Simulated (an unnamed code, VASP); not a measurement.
# InH in two plane-wave programs, part 2 of 2

Aim: how closely do two programs agree when they are given the same cell, functional and k mesh? The cell is generated by rule, not measured, and may not be a known phase. The cell is taken from a series of runs on this material, whose earlier steps may have relaxed, scaled, displaced or heated it; both programs get it as it stands.

VASP 6.6.1 and the unnamed code.

So far. Step 3 (VASP: single point, PBE, pair 1): The run ends at a pressure of -0.14 GPa, with forces up to 0.14 eV/Å. Step 5 (unnamed code: single point, PBE, pair 2): The run ends at a pressure of 0.07 GPa, with forces up to 0.20 eV/Å.

## Step 6: VASP: single point, PBE, pair 2

Level of this step: PBE; plane waves and PAW (In_d, H); invented cell (VASP).

The same cell, functional, mesh and smearing now go to VASP, with its own data sets.

The input, INCAR:

```
SYSTEM = InH
PREC = Accurate
ENCUT = 500
EDIFF = 1E-06
NELM = 120
ISMEAR = 1
SIGMA = 0.15
LREAL = .FALSE.
ALGO = Normal
GGA = PE
NBANDS = 36
LORBIT = 11
LWAVE = .FALSE.
LCHARG = .FALSE.
ISIF = 2
LASPH = .TRUE.
GGA_COMPAT = .FALSE.
KPAR = 2
```

The input, POSCAR:

```
InH
1.0
    3.1749981601      0.0000000000      0.0000000000
    0.0000000000      3.1749981601     -3.1749981601
    0.0000000000      6.3499963202      6.3499963202
In H
4 4
Direct
    0.0000000000      0.0006350728      0.0000000000
    0.0000000000      0.5000000000      0.2500000000
    0.0000000000      0.9993649272      0.5000000000
    0.0000000000      0.5000000000      0.7500000000
    0.5000000000      0.0000000000      0.2500000000
    0.5000000000      0.5712674964      0.5000000000
    0.5000000000      0.0000000000      0.7500000000
    0.5000000000      0.4287325036      0.0000000000
```

The input, KPOINTS:

```
Automatic mesh
0
Gamma
10 8 4
0 0 0
```

The projector-augmented-wave data sets are In_d and H (PBE family, release 64).

Started as:

```console
$ mpirun -np 2 vasp_std
```

Numbers of over 12 decimals in the logs are rounded to 6 here.

The log of the run:

```text
[... set-up lines as in an earlier step ...]
 entering main loop
       N       E                     dE             d eps       ncg     rms          rms(c)
DAV:   1     0.526168745224E+03    0.52617E+03   -0.25924E+04  6480   0.197E+03
DAV:   2     0.364899640186E+02   -0.48968E+03   -0.48166E+03  6484   0.475E+02
DAV:   3    -0.179500881246E+02   -0.54440E+02   -0.53476E+02  7552   0.181E+02
DAV:   4    -0.204431201622E+02   -0.24930E+01   -0.24798E+01  7472   0.412E+01
[...]
DAV:  12    -0.193707474204E+02    0.68867E-04   -0.18867E-04  9624   0.825E-02    0.134E-02
DAV:  13    -0.193707503418E+02   -0.29214E-05   -0.27888E-05  5632   0.357E-02    0.206E-02
DAV:  14    -0.193707503293E+02    0.12466E-07   -0.24002E-06  4672   0.137E-02
   1 F= -.19370750E+02 E0= -.19369811E+02  d E =-.281761E-02
```

Parts of OUTCAR (step 6):

```text
  Total       -0.3595517      0.1701293      0.1701293      0.0000000      0.2283054      0.0000000
  in kB       -4.4996782      2.1291158      2.1291158      0.0000000      2.8571715      0.0000000
  external PRESSURE =      -0.0804822 kB  Pullay stress =       0.0000000 kB

 POSITION                                       TOTAL-FORCE (eV/Angst)
 -----------------------------------------------------------------------------------
      0.00000      0.00202     -0.00202         0.000000      0.106909     -0.106909
      0.00000      3.17500      0.00000         0.000000      0.000000      0.000000
      0.00000      6.34798      0.00202         0.000000     -0.106909      0.106909
      0.00000      6.35000      3.17500         0.000000      0.000000      0.000000
      1.58750      1.58750      1.58750         0.000000      0.000000     -0.000000
      1.58750      4.98877      1.36122         0.000000      0.138651     -0.138651
      1.58750      4.76250      4.76250         0.000000      0.000000     -0.000000
      1.58750      1.36122     -1.36122         0.000000     -0.138651      0.138651
 -----------------------------------------------------------------------------------
    total drift:                                0.000000      0.000000     -0.000000

  FREE ENERGIE OF THE ION-ELECTRON SYSTEM (eV)
  ---------------------------------------------------
  free  energy   TOTEN  =       -19.3707503293 eV

  energy  without entropy=      -19.3679327166  energy(sigma->0) =      -19.36981113

[... 2 parts as in an earlier step ...]

[... 1 further part left out ...]
[key lines of the parts left out:]
E-fermi :   5.8570
```

The run ends at a pressure of -0.01 GPa, with forces up to 0.20 eV/Å.

## Step 7: Side by side

The two programs side by side:

| quantity | unnamed code | VASP | difference |
| --- | --- | --- | --- |
| pressure (GPa) | 0.07 | -0.01 | +0.08 |

Forces (eV/Å; atoms numbered as in POSCAR):

| atom | unnamed code x, y, z | VASP x, y, z |
| --- | --- | --- |
| In1 | 0.000, 0.108, -0.108 | 0.000, 0.107, -0.107 |
| In2 | 0.000, 0.000, 0.000 | 0.000, 0.000, 0.000 |
| In3 | 0.000, -0.108, 0.108 | 0.000, -0.107, 0.107 |
| In4 | 0.000, 0.000, 0.000 | 0.000, 0.000, 0.000 |
| H5 | 0.000, 0.000, 0.000 | 0.000, 0.000, 0.000 |
| H6 | 0.000, 0.140, -0.140 | 0.000, 0.139, -0.139 |
| H7 | 0.000, 0.000, 0.000 | 0.000, 0.000, 0.000 |
| H8 | 0.000, -0.140, 0.140 | 0.000, -0.139, 0.139 |

The forces differ by 0.6 meV/Å r.m.s., which is 0.8 % of the r.m.s. force of 0.071 eV/Å (both taken over all components).

## Step 8: VASP: single point, PBE, pair 3

With cell and atoms fixed, the geometry can't cause a difference; cores, projectors, grids and the points listed under the comparison can.

INCAR is that of step 6.

The input, POSCAR:

```
InH
1.0
    3.1749981601      0.0000000000      0.0000000000
    0.0000000000      3.1749981601     -3.1749981601
    0.0000000000      6.3499963202      6.3499963202
In H
4 4
Direct
    0.0000000000      0.0008930711      0.0000000000
    0.0000000000      0.5000000000      0.2500000000
    0.0000000000      0.9991069289      0.5000000000
    0.0000000000      0.5000000000      0.7500000000
    0.5000000000      0.0000000000      0.2500000000
    0.5000000000      0.6002199168      0.5000000000
    0.5000000000      0.0000000000      0.7500000000
    0.5000000000      0.3997800832      0.0000000000
```

KPOINTS is that of step 6.

Started as:

```console
$ mpirun -np 2 vasp_std
```

The log of the run:

```text
[... set-up lines as in an earlier step ...]
 entering main loop
       N       E                     dE             d eps       ncg     rms          rms(c)
DAV:   1     0.526432962032E+03    0.52643E+03   -0.25929E+04  6480   0.197E+03
DAV:   2     0.364608704958E+02   -0.48997E+03   -0.48199E+03  6484   0.475E+02
DAV:   3    -0.179922041012E+02   -0.54453E+02   -0.53494E+02  7504   0.181E+02
DAV:   4    -0.205149800013E+02   -0.25228E+01   -0.25089E+01  7500   0.413E+01
[...]
DAV:  12    -0.194277466742E+02    0.10912E-04   -0.11907E-04  7868   0.649E-02    0.134E-02
DAV:  13    -0.194277474886E+02   -0.81446E-06   -0.19157E-05  6308   0.401E-02    0.220E-02
DAV:  14    -0.194277473832E+02    0.10542E-06   -0.22452E-06  4068   0.143E-02
   1 F= -.19427747E+02 E0= -.19427127E+02  d E =-.185986E-02
```

From OUTCAR (step 8):

```text
  Total       -0.5071587      0.4384137      0.4384137     -0.0000000      0.1743691      0.0000000
  in kB       -6.3469347      5.4866128      5.4866128     -0.0000000      2.1821751      0.0000000
  external PRESSURE =       1.5420970 kB  Pullay stress =       0.0000000 kB

 POSITION                                       TOTAL-FORCE (eV/Angst)
 -----------------------------------------------------------------------------------
      0.00000      0.00284     -0.00284         0.000000      0.111284     -0.111284
      0.00000      3.17500      0.00000        -0.000000     -0.000000      0.000000
      0.00000      6.34716      0.00284         0.000000     -0.111284      0.111284
      0.00000      6.35000      3.17500        -0.000000     -0.000000      0.000000
      1.58750      1.58750      1.58750         0.000000     -0.000000      0.000000
      1.58750      5.08070      1.26930         0.000000      0.160312     -0.160312
      1.58750      4.76250      4.76250         0.000000     -0.000000      0.000000
      1.58750      1.26930     -1.26930         0.000000     -0.160312      0.160312
 -----------------------------------------------------------------------------------
    total drift:                                0.000000      0.000000      0.000000

  FREE ENERGIE OF THE ION-ELECTRON SYSTEM (eV)
  ---------------------------------------------------
  free  energy   TOTEN  =       -19.4277473832 eV

  energy  without entropy=      -19.4258875233  energy(sigma->0) =      -19.42712743

[... 2 parts as in an earlier step ...]

[... 1 further part left out ...]
[key lines of the parts left out:]
E-fermi :   5.8192
```

The run ends at a pressure of 0.15 GPa, with forces up to 0.23 eV/Å.

## Step 9: unnamed code: single point, PBE, pair 3

The same cell, functional, mesh and smearing now go to the unnamed code, which takes its cutoff from its data sets.

The cell is taken from a series of runs on this material, whose earlier steps may have relaxed, scaled, displaced or heated it; both programs get it as it stands.

The input, input.yaml:

```yaml
crystal:
  lattice:
    - [3.1749981601, 0.0, 0.0]
    - [0.0, 3.1749981601, -3.1749981601]
    - [0.0, 6.3499963202, 6.3499963202]
  atoms:
    - { symbol: In, position: [0.0, 0.0008930711, 0.0] }
    - { symbol: In, position: [0.0, 0.5, 0.25] }
    - { symbol: In, position: [0.0, -0.0008930711, 0.5] }
    - { symbol: In, position: [0.0, 0.5, 0.75] }
    - { symbol: H, position: [0.5, 0.0, 0.25] }
    - { symbol: H, position: [0.5, 0.6002199168, 0.5] }
    - { symbol: H, position: [0.5, 0.0, 0.75] }
    - { symbol: H, position: [0.5, 0.3997800832, 0.0] }
kpoints:
  mp_grid: { grid: [10, 8, 4] }
hamiltonian:
  xc: pbe
scf:
  occupations: { method: methfessel_paxton, width: 0.15 }
output:
  forces: true
  stress: true
  eigenvalues: true
```

Started as:

```console
$ dft run input.yaml --threads 4 --pin off --max-ram 7168MiB --backend cpu --events-out ev --progress --plain --runs-dir out
```

The log of the run:

```text
[...]
Crystal: 8 atoms, lattice volume = 128.024 Å³
Basis set: ecut = 420 eV, 2511 PW (Γ), exchange–correlation on 48×64×128 points (8 copies of the dense FFT grid, shifted against one another)
Bands: 36, of which v1, the nominal top of the filled ones, is band 28 counted from 1 (27 counted from 0)
Symmetry: 8 space group operations
[...]
k-points: 90 of 320
[...]
k-point 0: bands = [... 24 lower, 6.1552, 6.5802, 7.2539, 7.4868, 8.5102, 8.8781, 9.5657, 11.5828, ... 4 higher]
  k-point 1: bands = [... 24 lower, 6.2212, 6.5669, 7.3847, 8.0357, 8.8348, 8.9248, 10.0211, 11.4914, ... 4 higher]
  k-point 2: bands = [... 24 lower, 6.4067, 6.4067, 7.5888, 7.5888, 9.6799, 9.6799, 10.6076, 10.6076, ... 4 higher]
  k-point 89: bands = [... 24 lower, 5.0255, 5.0255, 5.5980, 5.5980, 8.1811, 8.1811, 9.2728, 9.2728, ... 4 higher]
[key lines of the parts left out:]
SCF converged after 7 iterations
Free energy (F): -22450.516614 eV
Fermi energy:    8.137026 eV
P = ⅓ Tr σ = 0.2439 GPa (2.439 kbar)
```

The job ended after 6.5 s (4 threads of Arm Neoverse V1, shared host).

The run ends at a pressure of 0.24 GPa, with forces up to 0.23 eV/Å.

## Step 10: Side by side

Compared:

| quantity | unnamed code | VASP | difference |
| --- | --- | --- | --- |
| pressure (GPa) | 0.24 | 0.15 | +0.09 |

Forces (eV/Å; atoms numbered as in POSCAR):

| atom | unnamed code x, y, z | VASP x, y, z |
| --- | --- | --- |
| In1 | 0.000, 0.113, -0.113 | 0.000, 0.111, -0.111 |
| In2 | 0.000, 0.000, 0.000 | 0.000, 0.000, 0.000 |
| In3 | 0.000, -0.113, 0.113 | 0.000, -0.111, 0.111 |
| In4 | 0.000, 0.000, 0.000 | 0.000, 0.000, 0.000 |
| H5 | 0.000, 0.000, 0.000 | 0.000, 0.000, 0.000 |
| H6 | 0.000, 0.162, -0.162 | 0.000, 0.160, -0.160 |
| H7 | 0.000, 0.000, 0.000 | 0.000, 0.000, 0.000 |
| H8 | 0.000, -0.162, 0.162 | 0.000, -0.160, 0.160 |

The forces differ by 0.8 meV/Å r.m.s., which is 1.0 % of the r.m.s. force of 0.080 eV/Å (both taken over all components).

## Step 11: Summary of results

| Quantity | Value |
| --- | --- |
| r.m.s. force difference (single point, PBE, pair 1) | 0.28 meV/Å |
| r.m.s. force difference (single point, PBE, pair 2) | 0.59 meV/Å |
| r.m.s. force difference (single point, PBE, pair 3) | 0.82 meV/Å |

In words: The r.m.s. force difference is 0.82 meV/Å (single point, PBE, pair 3), within the 12 meV/Å picked in this series as the mark of a large difference. 4 further pairs of this series are not shown here. How closely two codes agree says nothing of how well the functional describes the real material.

[Lines on the potential files, build, host, timing and source positions are cut from VASP's logs without a mark.]

[Logs are printed without paths, hosts, clocks, repeated set-up lines and the standing remarks that a program may print on its own settings, such as how far it seeks lower states.]

[Hosts, paths, dates, database ids (printed as entryN), source tags and the programs' standing remarks are cut or masked in the printed files.]

[VASP runs that did not converge can be left out without a line of their own.]
